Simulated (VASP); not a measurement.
# From one sheet to two: 1T-BiTeI monolayer, part 3 of 8

What are the lattice, gap and band positions of 1T-BiTeI monolayer, and what does a second sheet change?

VASP 6.6.1, plane waves and PAW; the level of theory is named at each step.

So far, gap on the k-mesh (eV): step 2 (relaxing the monolayer) 1.88; step 3 (a second relaxation) 1.88.

## Step 4: Potential and states of the slab

Level of this step: r2SCAN with rVV10; plane waves and PAW (Bi, Te, I) (VASP).

A static run writes the electrostatic potential without exchange and correlation (LVHAR), which is flat in the vacuum and gives the level to count from. The dipole correction cancels the field that unlike faces would set up across the vacuum.

File INCAR:

```
SYSTEM = BiTeI
PREC = Normal
ENCUT = 350
EDIFF = 1E-06
NELM = 120
ISMEAR = 0
SIGMA = 0.03
LREAL = .FALSE.
ALGO = Normal
METAGGA = R2SCAN
LUSE_VDW = .TRUE.
IVDW_NL = 2
BPARAM = 11.95
CPARAM = 0.0093
LASPH = .TRUE.
NBANDS = 15
LORBIT = 11
LWAVE = .FALSE.
LCHARG = .TRUE.
IDIPOL = 3
LDIPOL = .TRUE.
DIPOL = 0.5 0.5 0.5
LVHAR = .TRUE.
LVACPOTAV = .TRUE.
NEDOS = 1500
LELF = .TRUE.
```

File POSCAR:

```
BiTeI
1.0
    4.3563749477      0.0000000000      0.0000000000
   -2.1781874739      3.7727313731      0.0000000000
    0.0000000000      0.0000000000     22.0000000000
Bi Te I
1 1 1
Direct
    0.0000000000      0.0000000000      0.4946205221
    0.3333333333      0.6666666667      0.4166561564
    0.6666666667      0.3333333333      0.5887233214
```

File KPOINTS:

```
Automatic mesh
0
Gamma
9 9 1
0 0 0
```

File KPOINTS_OPT:

```
Line mode
14
Line-mode
Reciprocal
  0.00000000   0.00000000   0.00000000 GAMMA
  0.50000000   0.00000000   0.00000000 M

  0.50000000   0.00000000   0.00000000 M
  0.33333333   0.33333333   0.00000000 K

  0.33333333   0.33333333   0.00000000 K
  0.00000000   0.00000000   0.00000000 GAMMA
```

PAW data sets: Bi, Te and I (PBE family, release 64).

Started as:

```sh
$ mpirun -np 4 vasp_std
```

The program printed:

```text
[banner, memory and clock lines left out]
running    4 mpi-ranks, on    1 nodes
 distrk:  each k-point on    4 cores,    1 groups
 distr:  one band on    1 cores,    4 groups

 POSCAR found type information on POSCAR BiTeI
 POSCAR found :  3 types and       3 ions
 [... a notice as in an earlier step ...]

 [... a notice as in an earlier step ...]

 LDA part: xc-table for (None), standard interpolation
|                                                                             |
|           W    W    AA    RRRRR   N    N  II  N    N   GGGG   !!!           |
|           W    W   A  A   R    R  NN   N  II  NN   N  G    G  !!!           |
|           W    W  A    A  R    R  N N  N  II  N N  N  G       !!!           |
|           W WW W  AAAAAA  RRRRR   N  N N  II  N  N N  G  GGG   !            |
|           WW  WW  A    A  R   R   N   NN  II  N   NN  G    G                |
|           W    W  A    A  R    R  N    N  II  N    N   GGGG   !!!           |
|                                                                             |
|     The number of bands has been changed from the values supplied in        |
|     The orbitals not found in the WAVECAR file will be initialized with     |
|     random numbers, which is usually adequate. For correlated               |
|     calculations, however, you should redo the groundstate calculation.     |
|     I found NBANDS = 15. Now, NBANDS = 16.                                  |
|                                                                             |

 POSCAR, INCAR and KPOINTS ok, starting setup
 FFT: planning ... GRIDC
 FFT: planning ... GRID_SOFT
 FFT: planning ... GRID
 WAVECAR not read
 entering main loop
       N       E                     dE             d eps       ncg     rms          rms(c)
Total rVV10 correction in eV:      0.8537658    31.6713302
DAV:   1     0.176898977416E+01    0.17690E+01   -0.43372E+03   384   0.566E+02
DAV:   2    -0.993475536014E+02   -0.10112E+03   -0.96525E+02   584   0.114E+02
DAV:   3    -0.111194008300E+03   -0.11846E+02   -0.11772E+02   480   0.479E+01
DAV:   4    -0.111583233479E+03   -0.38923E+00   -0.38913E+00   592   0.103E+01
DAV:   5    -0.111588941757E+03   -0.57083E-02   -0.57082E-02   584   0.141E+00    0.511E+00
Total rVV10 correction in eV:      0.8594025    31.6720222
DAV:   6    -0.108739346378E+03    0.28496E+01   -0.77302E-01   552   0.533E+00    0.435E+00
Total rVV10 correction in eV:      0.8631396    31.6722456
DAV:   7    -0.108788766296E+03   -0.49420E-01   -0.27084E-01   528   0.281E+00    0.169E+00
Total rVV10 correction in eV:      0.8649706    31.6715541
DAV:   8    -0.108799623725E+03   -0.10857E-01   -0.58693E-02   464   0.150E+00    0.675E-01
Total rVV10 correction in eV:      0.8653051    31.6715635
Total rVV10 correction in eV:      0.8662383    31.6714530
DAV:  10    -0.108800289983E+03   -0.28154E-03   -0.12542E-03   472   0.227E-01    0.153E-01
Total rVV10 correction in eV:      0.8662662    31.6714005
DAV:  11    -0.108800335904E+03   -0.45922E-04   -0.26864E-04   464   0.823E-02    0.474E-02
Total rVV10 correction in eV:      0.8663628    31.6713744
DAV:  12    -0.108800391054E+03   -0.55149E-04   -0.32638E-05   504   0.366E-02    0.217E-02
Total rVV10 correction in eV:      0.8664813    31.6713424
DAV:  13    -0.108800467365E+03   -0.76311E-04   -0.14682E-05   496   0.251E-02    0.733E-03
Total rVV10 correction in eV:      0.8665267    31.6713276
DAV:  14    -0.108800522534E+03   -0.55169E-04   -0.36148E-06   488   0.121E-02    0.233E-03
Total rVV10 correction in eV:      0.8665411    31.6713237
DAV:  15    -0.108800547531E+03   -0.24997E-04   -0.55889E-07   424   0.595E-03    0.215E-03
Total rVV10 correction in eV:      0.8665510    31.6713214
DAV:  16    -0.108800595688E+03   -0.48157E-04   -0.11508E-06   448   0.738E-03    0.177E-03
Total rVV10 correction in eV:      0.8665421    31.6713212
DAV:  17    -0.108800642678E+03   -0.46990E-04   -0.15859E-06   488   0.765E-03    0.200E-03
Total rVV10 correction in eV:      0.8665345    31.6713219
DAV:  18    -0.108800648213E+03   -0.55358E-05   -0.19140E-07   432   0.350E-03    0.128E-03
Total rVV10 correction in eV:      0.8665280    31.6713255
DAV:  19    -0.108800649927E+03   -0.17132E-05   -0.98788E-08   392   0.282E-03    0.306E-04
Total rVV10 correction in eV:      0.8665232    31.6713262
DAV:  20    -0.108800650521E+03   -0.59492E-06   -0.85136E-08   400   0.259E-03
|                                                                             |
|           W    W    AA    RRRRR   N    N  II  N    N   GGGG   !!!           |
|           W    W   A  A   R    R  NN   N  II  NN   N  G    G  !!!           |
|           W    W  A    A  R    R  N N  N  II  N N  N  G       !!!           |
|           W WW W  AAAAAA  RRRRR   N  N N  II  N  N N  G  GGG   !            |
|           WW  WW  A    A  R   R   N   NN  II  N   NN  G    G                |
|           W    W  A    A  R    R  N    N  II  N    N   GGGG   !!!           |
|                                                                             |
|     Did not find any points to average over, which means that no vacuum     |
|     field-free region was found. Please increase the size of  your cell     |
|     in the dimension of the dipole correction to obtain accurate            |
|     workfunction values.                                                    |
|                                                                             |

Total rVV10 correction in eV:      0.8665176    31.6713271
Total rVV10 correction in eV:      0.8665189    31.6713271
   1 F= -.10880065E+03 E0= -.10880065E+03  d E =-.316095E-11
 Start KPOINTS_OPT (optional k-point list driver)
k-point batch [1-12\42]
       N       E                     dE             ncg
DAV:   1    -0.258988849548E+03   -0.19652E+04      384
DAV:   2    -0.150090566374E+04   -0.12419E+04      656
DAV:   3    -0.164313715044E+04   -0.14223E+03      448
DAV:   4    -0.164698885202E+04   -0.38517E+01      584
DAV:   5    -0.164704083147E+04   -0.51979E-01      536
DAV:   6    -0.164704164829E+04   -0.81682E-03      608
DAV:   7    -0.164704167104E+04   -0.22758E-04      592
DAV:   8    -0.164704167138E+04   -0.33441E-06      464
[...]
k-point batch [37-42\42]
       N       E                     dE             ncg
DAV:   1     0.166109434490E+04   -0.44000E+03      192
DAV:   2     0.107209037999E+04   -0.58900E+03      352
DAV:   3     0.100934195128E+04   -0.62748E+02      208
DAV:   4     0.100774758765E+04   -0.15944E+01      328
DAV:   5     0.100772521666E+04   -0.22371E-01      264
DAV:   6     0.100772488572E+04   -0.33095E-03      320
DAV:   7     0.100772487590E+04   -0.98183E-05      288
DAV:   8     0.100772487573E+04   -0.17075E-06      240
```

The job ended after 39 s (4 MPI ranks of Intel Xeon 6975P-C (Granite Rapids), shared host; peak memory 0.84 GiB).

OUTCAR, selected parts (step 4):

```text
The static configuration has the point symmetry C_3v.

 Found     12 irreducible k-points:

   k-points           NKPTS =     12   k-points in BZ     NKDIM =     12   number of bands    NBANDS=     16

   NELECT =      18.0000    total number of electrons

 dipolmoment           0.000000      0.000000      0.032758 electrons x Angstroem

 E-fermi :  -2.8945

 k-point     1 :       0.0000    0.0000    0.0000
  band No.  band energies     occupation
    ...
      5      -4.1600      2.00000
      6      -4.1600      2.00000
      7      -3.4931      2.00000
      8      -3.4931      2.00000
      9      -3.4716      2.00000
     10      -1.1485      0.00000
     11      -0.5777      0.00000
     12      -0.5777      0.00000
     13       2.6184      0.00000
     14       3.0399      0.00000
    ...

 k-point     2 :       0.1111    0.0000    0.0000
  band No.  band energies     occupation
    ...
      5      -4.6117      2.00000
      6      -4.3825      2.00000
      7      -3.9968      2.00000
      8      -3.5061      2.00000
      9      -3.0652      2.00000
     10      -0.8535      0.00000
     11      -0.3803      0.00000
     12      -0.3504      0.00000
     13       2.7797      0.00000
     14       3.1338      0.00000
    ...

  Total        0.0197003      0.0197003     -0.0079176     -0.0000000      0.0000000     -0.0000000
  in kB        0.0872932      0.0872932     -0.0350831     -0.0000000      0.0000000     -0.0000000
  external PRESSURE =       0.0465011 kB  Pullay stress =       0.0000000 kB

 POSITION                                       TOTAL-FORCE (eV/Angst)
 -----------------------------------------------------------------------------------
      0.00000      0.00000     10.88165         0.000000      0.000000     -0.006992
     -0.00000      2.51515      9.16644        -0.000000     -0.000000      0.000838
      2.17819      1.25758     12.95191        -0.000000     -0.000000      0.006154
 -----------------------------------------------------------------------------------
    total drift:                                0.000007     -0.000002     -0.002231

  FREE ENERGIE OF THE ION-ELECTRON SYSTEM (eV)
  ---------------------------------------------------
  free  energy   TOTEN  =      -108.8006505215 eV

  energy  without entropy=     -108.8006505215  energy(sigma->0) =     -108.80065052

 vacuum level on the upper side and lower side of the slab         3.172         2.811

[... 8 parts as in an earlier step ...]

[... 5 further parts left out ...]
```

Numbers from this step:

```
electronic cycles                                 : 20
Fermi energy                                      : -2.894 eV
least gap on mesh and path                        : 1.868 eV
least direct gap on mesh and path                 : 2.210 eV
dipole moment                                     : 0, 0, 0.03276 e·Å
vacuum levels                                     : 3.172, 2.811 eV
ionisation potentials of the upper and lower face : 6.189, 5.828 eV
electron affinities of the upper and lower face   : 4.321, 3.960 eV
```

Electronic bands along the path, in eV, zero at the valence-band top; v1 is the highest filled band, c1 the lowest empty one:

| point | v4 | v3 | v2 | v1 | c1 | c2 | c3 | c4 |
| --- | --- | --- | --- | --- | --- | --- | --- | --- |
| Γ | -1.14 | -0.48 | -0.48 | -0.45 | 1.87 | 2.44 | 2.44 | 5.64 |
| 0.46 of the way | -1.82 | -1.25 | -0.60 | -0.24 | 2.39 | 3.05 | 3.45 | 5.84 |
| M | -2.40 | -1.43 | -0.86 | -0.82 | 2.57 | 3.42 | 3.56 | 5.26 |
| 0.54 of the way | -2.69 | -1.30 | -1.21 | -0.54 | 3.10 | 3.43 | 3.69 | 5.93 |
| K | -3.15 | -1.33 | -1.18 | -0.57 | 3.12 | 3.63 | 3.96 | 7.24 |
| 0.54 of the way | -1.83 | -1.14 | -0.98 | -0.10 | 2.63 | 3.15 | 3.47 | 5.97 |
| Γ | -1.14 | -0.48 | -0.48 | -0.45 | 1.87 | 2.44 | 2.44 | 5.64 |

Of the projections kept (Bi, Te, I), the largest for each band there; the rest of the weight can lie on other orbitals:

| point | v4 | v3 | v2 | v1 | c1 | c2 | c3 | c4 |
| --- | --- | --- | --- | --- | --- | --- | --- | --- |
| Γ | I 0.56 | Te 0.51 | Te 0.51 | Te 0.64 | Bi 0.69 | Bi 0.68 | Bi 0.68 | Te 0.53 |
| M | Bi 0.45 | I 0.51 | Te 0.48 | I 0.58 | Bi 0.62 | Bi 0.59 | Bi 0.54 | Bi 0.51 |
| K | I 0.44 | I 0.66 | Te 0.46 | I 0.45 | Bi 0.56 | Bi 0.55 | Bi 0.61 | Te 0.52 |
| Γ | I 0.56 | Te 0.51 | Te 0.51 | Te 0.64 | Bi 0.69 | Bi 0.68 | Bi 0.68 | Te 0.53 |

Zero at the Fermi level. Planar average of the electrostatic potential against height:

| height (Å) | planar average of the electrostatic potential (eV) |
| --- | --- |
| 0 | 5.89 |
| 1 | 5.71 |
| 2 | 5.71 |
| 3 | 5.71 |
| 4 | 5.71 |
| 5 | 5.71 |
| 6 | 5.70 |
| 7 | 5.61 |
| 8 | 4.04 |
| 9 | -9.27 |
| 10 | -4.18 |
| 11 | -8.20 |
| 12 | 0.0963 |
| 13 | -9.47 |
| 14 | 3.98 |
| 15 | 5.97 |
| 16 | 6.06 |
| 17 | 6.07 |
| 18 | 6.07 |
| 19 | 6.07 |
| 20 | 6.07 |
| 21 | 6.07 |

Density of states in the PAW spheres, an atom over height of the layer and energy from the Fermi level.

Ten even steps from '_' (0.00 states/eV) to '@' (1.48 states/eV), each cell a mean:
```
______
..____
--..--
**::**
##..@@
==::%%
....::
::--==
::++++
..--::
..--::
..::..
______
______
______
______
______
______
______
______
______
______
```
Columns: height of the layer (Å) from 9.2 to 13 (not evenly spaced); rows upwards: energy from the Fermi level (eV) from -7.9 to 0.5.

ELF in the ca plane at fractional y = 0.000, with atoms of Bi within 0.2 Å of it. It is the smooth field of the valence electrons, not physical close to the nuclei.

Values, 6 rows by 16 columns, each cell a mean:
```
0.00 0.00 0.00 0.01 0.05 0.22 0.79 0.93 0.43 0.07 0.03 0.00 0.00 0.00 0.00 0.00
0.00 0.00 0.01 0.10 0.40 0.53 0.54 0.54 0.35 0.54 0.30 0.04 0.00 0.00 0.00 0.00
0.00 0.00 0.02 0.30 0.71 0.76 0.46 0.13 0.62 0.82 0.59 0.12 0.00 0.00 0.00 0.00
0.00 0.00 0.02 0.25 0.66 0.73 0.45 0.18 0.56 0.79 0.54 0.10 0.00 0.00 0.00 0.00
0.00 0.00 0.00 0.05 0.26 0.41 0.63 0.73 0.32 0.37 0.18 0.02 0.00 0.00 0.00 0.00
0.00 0.00 0.00 0.00 0.03 0.19 0.82 0.94 0.49 0.04 0.01 0.00 0.00 0.00 0.00 0.00
```
Columns run along c (16.0 Å, from fractional 0.18 to 0.91 of the cell), rows up along a (4.4 Å). Atoms in or near the plane, at fractional coordinates: Bi at (0.49, 0.00).

Valence density in the ca plane at fractional y = 0.000, with atoms of Bi within 0.2 Å of it. It is the smooth field of the valence electrons, not physical close to the nuclei.

Ten even steps from '0' (0.00 e/Å³) to '9' (0.32 e/Å³), each cell a mean:
```
00000000000000000001268646984100000000000000
00000000000000000012358989963211000000000000
00000000000000000123456787643332100000000000
00000000000000001235555433334554210000000000
00000000000000001357764321235787420000000000
00000000000000001357764321236897420000000000
00000000000000001246664322235675310000000000
00000000000000000134455555433443210000000000
00000000000000000112357999853221100000000000
00000000000000000001358868973110000000000000
00000000000000000001268524984100000000000000
```
Columns run along c (16.0 Å, from fractional 0.09 to 0.82 of the cell), rows up along a (4.4 Å). Atoms in or near the plane, at fractional coordinates: Bi at (0.49, 0.00).

The map of layer states is cut here 0.5 eV above the Fermi level, so it leaves out the states above that.

The vacuum level lies 6.19 eV above the highest filled level at the upper face; the two faces differ by 0.36 eV, the step that the slab's dipole of 0.033 e·Å makes.

VASP counts the dipole in electrons times Å, so a positive number points the physical dipole along −c.

The program found no field-free point at its default tolerance, but its printed level agrees with the flat part of the planar average.

(Continued in part 4 of 8.)

[Lines on the potential files, build, host, timing and source positions are cut from VASP's logs without a mark.]

[Logs are printed without paths, hosts, clocks, repeated set-up lines and the standing remarks that a program may print on its own settings, such as how far it seeks lower states.]

[Hosts, paths, dates, database ids (printed as entryN), source tags and the programs' standing remarks are cut or masked in the printed files.]

[Runs that stopped without an error message from VASP are left out.]

[In band tables of VASP the shares of atoms and orbitals are scaled to a sum of 1 inside the atoms' spheres.]
